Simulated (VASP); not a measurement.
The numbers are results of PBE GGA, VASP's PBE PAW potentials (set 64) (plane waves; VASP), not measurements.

A VASP calculation is set up with these files.

KPOINTS:
```
Regular mesh
0
G
 6 6 3
0 0 0
```

### POSCAR
```
HgS
1
    2.2273050165    -3.8578050848     0.0000000000
    2.2273050165     3.8578050848     0.0000000000
    0.0000000000     0.0000000000     9.7441541055
Hg S
3 3
Direct
  0.7645461906  -0.0000000000   0.6666670000
 -0.0000000000   0.7645461906   0.3333330000
  0.2354538095   0.2354538095   0.0000000000
  0.4516571335  -0.0000000000   0.1666670000
  0.0000000000   0.4516571335   0.8333330000
  0.5483428665   0.5483428665   0.5000000000
```

### INCAR
```
# general
SYSTEM    =  HgS
PREC      =  Accurate
ENCUT     =  400
LREAL     =  .FALSE.
LASPH     =  .TRUE.

# electronic loop
EDIFF     =  1E-8
NELM      =  100
ALGO      =  Normal
LMAXMIX   =  6

# smearing
ISMEAR    =  0
SIGMA     =  0.01

# functional
GGA       =  PE

# output
LWAVE     =  .FALSE.
LCHARG    =  .FALSE.

# other
LEPSILON  =  .TRUE.
```

POTCAR, in this order: Hg S (PBE.64 set). Program: vasp_std.

What VASP printed:

File OUTCAR:
```


 HEAD OF MICROSCOPIC STATIC DIELECTRIC TENSOR (INDEPENDENT PARTICLE, excluding Hartree and local field effects)
 ------------------------------------------------------
           6.751244     0.000000     0.000000
           0.000000     6.751242    -0.000000
           0.000000    -0.000000     8.387099
 ------------------------------------------------------

 MACROSCOPIC STATIC DIELECTRIC TENSOR (including local field effects in DFT)
 ------------------------------------------------------
           5.680664    -0.000000     0.000000
           0.000000     5.680663     0.000000
           0.000000    -0.000000     7.805114
 ------------------------------------------------------

 PIEZOELECTRIC TENSOR (including local field effects)  for field in x, y, z        (e  Angst)
          XX          YY          ZZ          XY          YZ          ZX
  --------------------------------------------------------------------------------
  x     0.52091    -0.52091     0.00000     0.00000    -0.38818     0.00000
  y     0.00000    -0.00000     0.00000    -0.52091     0.00000     0.38818
  z     0.00000     0.00000     0.00000     0.00000     0.00000    -0.00000

 PIEZOELECTRIC TENSOR (including local field effects)  for field in x, y, z        (C/m^2)
          XX          YY          ZZ          XY          YZ          ZX
  --------------------------------------------------------------------------------
  x     0.04984    -0.04984     0.00000     0.00000    -0.03714     0.00000
  y     0.00000    -0.00000     0.00000    -0.04984     0.00000     0.03714
  z     0.00000     0.00000     0.00000     0.00000     0.00000    -0.00000

 BORN EFFECTIVE CHARGES (including local field effects) (in |e|, cummulative output)
 ---------------------------------------------------------------------------------
 ion    1
    1     1.70223     0.42530     0.11947
    2     0.42530     1.21113     0.06897
    3     0.79074     0.45653     2.07802
 ion    2
    1     1.70223    -0.42530    -0.11947
    2    -0.42530     1.21113     0.06897
    3    -0.79074     0.45653     2.07802
 ion    3
    1     0.96558     0.00000     0.00000
    2     0.00000     1.94778    -0.13795
    3     0.00000    -0.91306     2.07802
 ion    4
    1    -1.49372    -0.06416    -0.01359
    2    -0.06416    -1.41964    -0.00785
    3     0.15819     0.09133    -2.07802
 ion    5
    1    -1.49372     0.06416     0.01359
    2     0.06416    -1.41964    -0.00785
    3    -0.15819     0.09133    -2.07802
 ion    6
    1    -1.38260     0.00000     0.00000
    2     0.00000    -1.53077     0.01569
    3     0.00000    -0.18267    -2.07802
```
(Selected blocks of OUTCAR.)

The dielectric response may not be converged in the k-mesh; for small gaps it tends to come out too large. Tensors are in the Cartesian frame of the cell as typed. Without a dispersion term in the relaxation, distances and binding between the weakly bound layers, chains or molecules are unreliable, and so is what depends on them.

The compound is HgS in the cinnabar structure. It was relaxed first, which changed the volume by +19 %.
